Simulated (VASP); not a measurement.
A cell of Dy (hcp) near equilibrium:

```xyz
2
Lattice="1.8149 -3.1436 0.0000 1.8149 3.1436 0.0000 0.0000 0.0000 5.5908" Properties=species:S:1:pos:R:3 pbc="T T T"
Dy     1.8149     1.0479     1.3977
Dy     1.8149    -1.0479     4.1931
```

Method: PBE GGA, VASP's PBE PAW potentials (set 64) (plane waves; VASP).

The 4f electrons are frozen in the core of the lanthanide potential, so the 4f levels and their magnetism are missing.

```
run               ΔE (meV/atom)   σxx    σyy   σzz  largest shear component, with its sign (GPa)  largest force (eV/Å)
----------------  -------------  ----  -----  ----  --------------------------------------------  --------------------
as it is                    0.0  0.08   0.08  0.11                                          0.00                 0.000
after one change            0.2  0.18  -0.02  0.12                                          0.00                 0.036
```
Stress is in GPa, positive when the cell is compressed.

Question: Which change was made?
A) atom 1 (Dy) moved by 0.025 Å along y
B) uniaxial strain of +1.0 % along y
C) isotropic strain of +2.0 %
D) biaxial strain of +3.0 % in the xy plane

Answer: A, atom 1 (Dy) moved by 0.025 Å along y

The metal is Dy in the hcp structure.
